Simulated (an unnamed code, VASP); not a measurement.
**NbTeS in VASP and in the unnamed code**

```
Nb S Te
1.0
     3.48773    0.00000    0.00000
    -1.74387    3.02046    0.00000
     0.00000    0.00000   32.00000
Nb S Te
1 1 1
Direct
  0.00000 0.00000 0.50570
  0.33333 0.66667 0.54993
  0.33333 0.66667 0.44437
```

The cell was built by a generator and needn't be a form met in nature.

Alike in both runs: functional PBE; dispersion D3(BJ); k mesh 15 × 15 × 1; occupations gaussian, width 0.1 eV; no spin polarisation.

The unnamed code relaxed the structure, and its values are those at the end. VASP's run is a single point on that final structure, the one shown.

```csv
,VASP,unnamed code
version,VASP 6.6.1,unnamed code
potentials or method,"VASP PAW PBE potentials, release 64 (Nb_sv, S, Te)","scalar-relativistic, plane waves, PAW"
plane-wave cutoff (eV),520,420
valence electrons in the cell,25,35
```

```csv
,VASP,unnamed code,unnamed code less VASP
gap on the k mesh at the Fermi level (eV),none,none,-
rms of the force components (eV/Å),0.010,0.002,-0.0078
"work function, face that differs most (eV)",5.33,5.54,+0.215
```

A gap of «none» marks a metal or a gap that the smearing closes. The two sets of potentials don't hold the same shells in valence.

The runs have no spin-orbit coupling, so splittings on Te are missing.
